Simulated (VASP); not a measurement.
Input:

```xyz
16
Lattice="5.7568 0.0000 0.0000 0.0000 4.0706 0.0000 0.0000 0.0000 31.5444" Properties=species:S:1:pos:R:3 pbc="T T T"
Ge     0.7412     0.0000    22.9031
Ge     2.1372     2.0353    22.9031
Ge     3.5864     2.0353    20.8711
Ge     5.0488     4.0706    20.8711
Ge     0.7239     0.0000    18.8225
Ge     2.1545     2.0353    18.8225
Ge     3.5995     2.0353    16.7877
Ge     5.0357     4.0706    16.7877
Ge     0.7211     0.0000    14.7567
Ge     2.1573     2.0353    14.7567
Ge     3.6023     2.0353    12.7219
Ge     5.0329     0.0000    12.7219
Ge     0.7080     4.0706    10.6734
Ge     2.1704     2.0353    10.6734
Ge     3.6196     2.0353     8.6413
Ge     5.0156     4.0706     8.6413
```

All values below come from PBE GGA, VASP's PBE PAW potentials (set 64) (plane waves; VASP). Numerical set-up: PREC = Normal, 400 eV cut-off, 5×7×1 Γ-centred mesh, first-order Methfessel-Paxton smearing of 0.10 eV, potentials Ge_d.

Problem. Predict the energy per atom (σ→0), band gap (on the k-mesh) with the smallest direct gap where there is one.

Solution. 
| Quantity | Value |
|---|---|
| band gap (on the k-mesh) | none (metal, semimetal or under 0.01 eV) |
| energy per atom (σ→0) | -4286 meV/atom |

The absolute energy has meaning only against runs of the same code, potentials and settings.

The cell is a thin slab with vacuum, built from Ge (diamond): (110) face.
